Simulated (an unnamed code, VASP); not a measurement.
# MnTeSe (1T-MnSeTe monolayer): VASP beside the unnamed code, part 2 of 2

Wanted: the spread between two codes on one cell, functional and k mesh. Of the first pair: The structure shown is the start of the unnamed-code relaxation below; VASP solves that cell, so the two are compared at the walk's first step.

VASP 6.6.1 and the unnamed code.

So far: The starting structure; the unnamed code: relaxation, PBE with D3(BJ).

## Step 3: VASP: single point, PBE with D3(BJ), start cell, pair 1

Level of this step: PBE with D3(BJ), spin-polarised from a ferromagnetic start; plane waves and PAW (Te, Mn_pv, Se) (VASP).

The same cell, functional, mesh and smearing now go to VASP, with its own data sets.

Lines of VASP's logs that name or quote its potential files are left out.

Input file INCAR:

```
SYSTEM = MnTeSe
PREC = Accurate
ENCUT = 400
EDIFF = 1E-06
NELM = 200
ISMEAR = -1
SIGMA = 0.05
LREAL = .FALSE.
ALGO = Normal
GGA = PE
IVDW = 12
NBANDS = 22
ISPIN = 2
MAGMOM = -0.1 2.98 -0.06
LASPH = .TRUE.
LMAXMIX = 4
LORBIT = 11
LWAVE = .FALSE.
LCHARG = .FALSE.
ISIF = 2
LDIPOL = .TRUE.
IDIPOL = 3
DIPOL = 0.5 0.5 0.501
LVHAR = .TRUE.
GGA_COMPAT = .FALSE.
NELMDL = -8
KPAR = 2
```

Input file POSCAR:

```
MnTeSe
1.0
    3.6372770000      0.0000000000      0.0000000000
   -1.8186380000      3.1499740000      0.0000000000
    0.0000000000      0.0000000000     36.8202570000
Te Mn Se
1 1 1
Direct
    0.6666664305      0.3333332275      0.4603444240
    0.9999997638      0.9999998942      0.5042872189
    0.3333330972      0.6666665608      0.5396555760
```

Input file KPOINTS:

```
Automatic mesh
0
Gamma
12 12 1
0 0 0
```

PAW data sets: Te, Mn_pv and Se (PBE family, release 64).

Started as:

```sh
$ mpirun -np 2 vasp_std
```

Numbers of over 12 decimals in the logs are rounded to 6 here.

The log of the run:

```text
[banner, memory and clock lines left out]
running    2 mpi-ranks, on    1 nodes
 distrk:  each k-point on    1 cores,    2 groups
 distr:  one band on    1 cores,    1 groups

 POSCAR found type information on POSCAR TeMnSe
 POSCAR found :  3 types and       3 ions
 LDA part: xc-table for (Slater+PW92), standard interpolation
 POSCAR, INCAR and KPOINTS ok, starting setup
 FFT: planning ... GRIDC
 FFT: planning ... GRID_SOFT
 FFT: planning ... GRID
 WAVECAR not read
 entering main loop
       N       E                     dE             d eps       ncg     rms          rms(c)
DAV:   1     0.122202493245E+03    0.12220E+03   -0.95499E+03  2096   0.632E+02
DAV:   2    -0.677693394601E+01   -0.12898E+03   -0.12472E+03  2274   0.178E+02
DAV:   3    -0.182566313769E+02   -0.11480E+02   -0.11311E+02  2130   0.493E+01
DAV:   4    -0.185869271123E+02   -0.33030E+00   -0.32999E+00  2252   0.946E+00
DAV:   5    -0.185930066012E+02   -0.60795E-02   -0.60792E-02  2372   0.114E+00
DAV:   6    -0.185930898289E+02   -0.83228E-04   -0.83227E-04  2324   0.123E-01
DAV:   7    -0.185930916652E+02   -0.18363E-05   -0.18365E-05  2418   0.169E-02
DAV:   8    -0.185930917105E+02   -0.45308E-07   -0.44968E-07  1630   0.237E-03    0.156E+01
DAV:   9    -0.259813838138E+02   -0.73883E+01   -0.11263E+02  1948   0.632E+01    0.411E+01
DAV:  10    -0.162384933361E+02    0.97429E+01   -0.45351E+01  2006   0.497E+01    0.600E+00
DAV:  11    -0.167118178428E+02   -0.47332E+00   -0.24547E+00  1936   0.804E+00    0.440E+00
DAV:  12    -0.165908047221E+02    0.12101E+00   -0.68483E-01  1894   0.624E+00    0.177E+00
DAV:  13    -0.166111737668E+02   -0.20369E-01   -0.57899E-02  1992   0.144E+00    0.980E-01
DAV:  14    -0.166154274602E+02   -0.42537E-02   -0.29538E-02  1986   0.117E+00    0.392E-01
[...]
DAV:  29    -0.166411607994E+02   -0.47771E-03   -0.13145E-06  1690   0.281E-03    0.215E-03
DAV:  30    -0.166414048618E+02   -0.24406E-03   -0.44498E-07  1610   0.216E-03    0.112E-03
DAV:  31    -0.166415062332E+02   -0.10137E-03   -0.18307E-07  1512   0.128E-03    0.893E-04
DAV:  32    -0.166415306636E+02   -0.24430E-04   -0.58149E-08  1466   0.795E-04    0.423E-04
DAV:  33    -0.166415416954E+02   -0.11032E-04   -0.54381E-08  1376   0.615E-04    0.214E-04
DAV:  34    -0.166415486844E+02   -0.69890E-05   -0.53468E-08  1384   0.491E-04    0.183E-04
DAV:  35    -0.166415517943E+02   -0.31099E-05   -0.31529E-08  1310   0.362E-04    0.939E-05
DAV:  36    -0.166415526629E+02   -0.86855E-06   -0.90899E-09  1346   0.233E-04
   1 F= -.17420227E+02 E0= -.17413552E+02  d E =-.133492E-01  mag=     2.8523
```

OUTCAR, selected parts (step 3):

```text
ion  position               nearest neighbor table
   1  0.667  0.333  0.460-   2 2.65   2 2.65   2 2.65
   2  1.000  1.000  0.504-   3 2.47   3 2.47   3 2.47   1 2.65   1 2.65   1 2.65
   3  0.333  0.667  0.540-   2 2.47   2 2.47   2 2.47

  LATTYP: Found a hexagonal cell.
 ALAT       =     3.6372770000
 C/A-ratio  =    10.1230280234

 Subroutine GETGRP returns: Found  6 space group operations
 (whereof  6 operations were pure point group operations)

The static configuration has the point symmetry C_3v.

 Found     19 irreducible k-points:

   k-points           NKPTS =     19   k-points in BZ     NKDIM =     19   number of bands    NBANDS=     22

   dimension x,y,z NGX =    24 NGY =   24 NGZ =  240
   dimension x,y,z NGXF=    48 NGYF=   48 NGZF=  480

   ENCUT  =  400.0 eV  29.40 Ry    5.42 a.u.   5.93  5.93 60.04*2*pi/ulx,y,z

   NELECT =      25.0000    total number of electrons

 k-points in reciprocal lattice and weights: Automatic mesh
   0.00000000  0.00000000  0.00000000       0.007
   0.08333333  0.00000000  0.00000000       0.042
   0.16666667  0.00000000  0.00000000       0.042
   0.25000000  0.00000000  0.00000000       0.042
   0.33333333  0.00000000  0.00000000       0.042
   0.41666667  0.00000000  0.00000000       0.042
   0.50000000  0.00000000  0.00000000       0.021
   0.08333333  0.08333333  0.00000000       0.042
   0.16666667  0.08333333  0.00000000       0.083
[...]
0.33333333  0.25000000  0.00000000       0.083
   0.33333333  0.33333333  0.00000000       0.014

 dipolmoment           0.000000      0.000000      0.036427 electrons x Angstroem

 average (electrostatic) potential at core
       1 -97.6734       2 -78.4243       3 -61.4633

 E-fermi :  -3.0217

 spin component 1
 k-point     1 :       0.0000    0.0000    0.0000
  band No.  band energies     occupation
    ...
      8      -6.8962      1.00000
      9      -5.7300      1.00000
     10      -5.7300      1.00000
     11      -5.3265      1.00000
     12      -4.1140      1.00000
     13      -2.6294      0.00039
     14      -2.6294      0.00039
     15      -0.9605      0.00000
     16      -0.9605      0.00000
     17       0.7592      0.00000
    ...

 k-point     2 :       0.0833    0.0000    0.0000
  band No.  band energies     occupation
    ...
      9      -5.7864      1.00000
     10      -5.7677      1.00000
     11      -5.3162      1.00000
     12      -4.0507      1.00000
     13      -3.0296      0.53939
     14      -2.7367      0.00333
     15      -1.5004      0.00000
     16      -1.0564      0.00000
     17       0.9152      0.00000
     18       1.6324      0.00000
    ...

 k-point     3 :       0.1667    0.0000    0.0000
  band No.  band energies     occupation
    ...
     10      -5.8560      1.00000
     11      -5.3765      1.00000
     12      -4.0982      1.00000
     13      -3.6129      0.99999
     14      -3.0519      0.64687
     15      -2.4078      0.00000
     16      -1.2417      0.00000
     17       1.2619      0.00000
     18       1.9334      0.00000
     19       2.0492      0.00000
    ...

 k-point     4 :       0.2500    0.0000    0.0000
  band No.  band energies     occupation
    ...
     10      -5.9217      1.00000
     11      -5.4980      1.00000
     12      -4.5432      1.00000
     13      -3.9969      1.00000
     14      -3.5167      0.99995
     15      -2.6963      0.00149
     16      -1.3917      0.00000
     17       1.6700      0.00000
     18       2.0445      0.00000
     19       2.4719      0.00000
    ...

 k-point     5 :       0.3333    0.0000    0.0000
  band No.  band energies     occupation
    ...
     10      -5.8610      1.00000
     11      -5.5684      1.00000
     12      -5.0403      1.00000
     13      -4.4378      1.00000
     14      -4.0267      1.00000
     15      -2.4049      0.00000
     16      -1.4852      0.00000
     17       1.3203      0.00000
     18       2.2747      0.00000
     19       2.6911      0.00000
    ...

 k-point     6 :       0.4167    0.0000    0.0000
  band No.  band energies     occupation
    ...
     10      -5.6659      1.00000
     11      -5.5840      1.00000
     12      -5.3441      1.00000
     13      -4.7532      1.00000
     14      -4.4805      1.00000
     15      -2.1297      0.00000
     16      -1.5357      0.00000
     17       0.9307      0.00000
     18       2.2604      0.00000
     19       2.8628      0.00000
    ...

 Edisp (eV)   -0.77867

  Total       0.58054     0.58054     1.11502     0.00000    -0.00000     0.00000
  in kB       2.20480     2.20480     4.23470     0.00000    -0.00000     0.00000
  external pressure =        2.88 kB  Pullay stress =        0.00 kB

  energy-cutoff  :      400.00
  volume of cell :      421.86
      direct lattice vectors                 reciprocal lattice vectors
     3.637277000  0.000000000  0.000000000     0.274930944  0.158731425  0.000000000
    -1.818638000  3.149974000  0.000000000     0.000000000  0.317462938  0.000000000
     0.000000000  0.000000000 36.820257000     0.000000000  0.000000000  0.027158963

 POSITION                                       TOTAL-FORCE (eV/Angst)
 -----------------------------------------------------------------------------------
      1.81864      1.04999     16.95000         0.000000      0.000000     -0.516304
      1.81864      3.14997     18.56799        -0.000000      0.000000      0.204592
     -0.00000      2.09998     19.87026         0.000000      0.000000      0.311713
 -----------------------------------------------------------------------------------
    total drift:                                0.000857      0.000429     -0.001656

  FREE ENERGIE OF THE ION-ELECTRON SYSTEM (eV)
  ---------------------------------------------------
  free  energy   TOTEN  =       -17.4202266278 eV

  energy  without entropy=      -17.4068774300  energy(sigma->0) =      -17.41355203

 vacuum level on the upper side and lower side of the slab         2.057         1.482

 total charge
# of ion       s       p       d       tot
------------------------------------------
    1        1.391   1.957   0.043   3.391
    2        0.299   6.293   5.007  11.600
    3        1.472   2.312   0.038   3.822
--------------------------------------------------
tot          3.162  10.563   5.088  18.813

 magnetization (x)
# of ion       s       p       d       tot
------------------------------------------
    1        0.000  -0.106   0.001  -0.104
    2        0.035   0.044   2.852   2.931
    3        0.002  -0.060   0.006  -0.053
--------------------------------------------------
tot          0.037  -0.122   2.859   2.774

[... 6 further parts left out ...]
```

The cell holds one magnetic atom, so no antiferromagnetic order fits into it.

## Step 4: Comparison

Known differences besides the potentials themselves: VASP starts from the moments at which the unnamed code ended; the unnamed code cuts the interaction across the vacuum, VASP repeats the sheet with a dipole correction (LDIPOL); the data sets hold 47 valence electrons in the unnamed code (on its default PAW (the set named soft_2) files) and 25 in VASP; the cutoff is 420 eV in the unnamed code and 400 eV in VASP. Total energies have different zeros and are not compared.

Forces (eV/Å; atoms numbered as in POSCAR):

```tsv
atom	unnamed code x, y, z	VASP x, y, z
Te1	0.000, 0.000, -0.505	0.000, 0.000, -0.516
Mn2	0.000, 0.000, 0.207	0.000, 0.000, 0.205
Se3	0.000, 0.000, 0.299	0.000, 0.000, 0.312
```

The forces differ by 5.7 meV/Å r.m.s., which is 2.7 % of the r.m.s. force of 0.212 eV/Å (both taken over all components). Moments aren't recorded for both runs of this pair, so they may hold unlike magnetic states. Where the cell holds vacuum, a pressure given here is an average over it and none of the material.

## Step 5: unnamed code: relaxation, PBE with D3(BJ)

This run makes the geometry at which the two programs are then compared.

The structure compared here is the end of the unnamed-code relaxation.

This is the run of step 2 again, met here at its other cell.

## Step 6: VASP: single point, PBE with D3(BJ), relaxed cell, pair 2

The same cell, functional, mesh and smearing now go to VASP, with its own data sets.

INCAR is that of step 3.

Input file POSCAR:

```
MnTeSe
1.0
    3.6163736014      0.0000000000      0.0000000000
   -1.8081868007      3.1318714084      0.0000000000
    0.0000000000      0.0000000000     36.8202573317
Te Mn Se
1 1 1
Direct
    0.6666666667      0.3333333333      0.4579001203
    0.0000000000      1.0000000000      0.5049717625
    0.3333333334      0.6666666666      0.5414153210
```

KPOINTS is that of step 3.

Started as:

```sh
$ mpirun -np 2 vasp_std
```

The log of the run:

```text
[... set-up lines as in an earlier step ...]
 entering main loop
       N       E                     dE             d eps       ncg     rms          rms(c)
DAV:   1     0.126241930863E+03    0.12624E+03   -0.94319E+03  2048   0.631E+02
DAV:   2    -0.651784512009E+01   -0.13276E+03   -0.12845E+03  2312   0.180E+02
DAV:   3    -0.182864791536E+02   -0.11769E+02   -0.11593E+02  2134   0.502E+01
DAV:   4    -0.186248105757E+02   -0.33833E+00   -0.33807E+00  2312   0.969E+00
[...]
DAV:  35    -0.166439696008E+02   -0.23164E-05   -0.42174E-08  1398   0.466E-04    0.123E-04
DAV:  36    -0.166439707496E+02   -0.11488E-05   -0.14570E-08  1286   0.332E-04    0.773E-05
DAV:  37    -0.166439712112E+02   -0.46164E-06   -0.64923E-09  1312   0.236E-04
   1 F= -.17587047E+02 E0= -.17580758E+02  d E =-.125791E-01  mag=     2.9424
```

Parts of OUTCAR (step 6):

```text
 Edisp (eV)   -0.94308

  Total      -0.11964    -0.11964    -0.08907     0.00000     0.00000     0.00000
  in kB      -0.45966    -0.45966    -0.34219     0.00000     0.00000     0.00000
  external pressure =       -0.42 kB  Pullay stress =        0.00 kB

 POSITION                                       TOTAL-FORCE (eV/Angst)
 -----------------------------------------------------------------------------------
      1.80819      1.04396     16.86000         0.000000     -0.000000     -0.011948
      0.00000      0.00000     18.59319        -0.000000      0.000000     -0.004206
      0.00000      2.08791     19.93505        -0.000000      0.000000      0.016154
 -----------------------------------------------------------------------------------
    total drift:                               -0.000000     -0.000000     -0.003360

  FREE ENERGIE OF THE ION-ELECTRON SYSTEM (eV)
  ---------------------------------------------------
  free  energy   TOTEN  =       -17.5870472897 eV

  energy  without entropy=      -17.5744681771  energy(sigma->0) =      -17.58075773

 magnetization (x)
# of ion       s       p       d       tot
------------------------------------------
    1        0.000  -0.121   0.001  -0.120
    2        0.035   0.038   2.987   3.060
    3        0.002  -0.082   0.006  -0.075
--------------------------------------------------
tot          0.036  -0.165   2.995   2.866

[... 1 part as in an earlier step ...]

[... 2 further parts left out ...]
[key lines of the parts left out:]
E-fermi :  -2.9839
```

## Step 7: Differences

What differs besides the data sets and the points named for the pairs above, as far as they apply: the data sets hold 47 valence electrons in the unnamed code (on its default PAW (the set named soft_2) files) and 25 in VASP; site moments are counted in spheres of each program's own size. Total energies have different zeros and are not compared.

The two programs side by side:

```tsv
quantity	unnamed code	VASP	difference
total moment (μB)	2.95	2.94	0.00
moment on Mn2 (μB)	2.98	3.06	-0.08
moment on Te1 (μB)	-0.10	-0.12	+0.02
moment on Se3 (μB)	-0.06	-0.07	+0.01
```

The largest component of a force difference here is 16 meV/Å. Where the cell holds vacuum, a pressure given here is an average over it and none of the material.

## Step 8: Results

| Quantity | Value |
| --- | --- |
| r.m.s. force difference (single point, PBE with D3(BJ), start cell, pair 1) | 2.7 % of the r.m.s. force |
| difference in total moment (single point, PBE with D3(BJ), relaxed cell, pair 2) | 0.0028 μB |
| r.m.s. force difference (single point, PBE with D3(BJ), relaxed cell, pair 2) | 6.8 meV/Å |

The r.m.s. force difference is 2.7 % of the r.m.s. force (single point, PBE with D3(BJ), start cell, pair 1), within the 3 % picked in this series as the mark of a large difference. The data sets hold unlike numbers of valence electrons (47 in the unnamed code and 25 in VASP), so part of the differences may come from the potentials. Such differences can come from data sets, numerical settings and the points named under the comparisons, not from the functional's error against experiment.

[Lines on the potential files, build, host, timing and source positions are cut from VASP's logs without a mark.]

[Logs are printed without paths, hosts, clocks, repeated set-up lines and the standing remarks that a program may print on its own settings, such as how far it seeks lower states.]

[Hosts, paths, dates, database ids (printed as entryN), source tags and the programs' standing remarks are cut or masked in the printed files.]

[VASP runs that did not converge can be left out without a line of their own.]
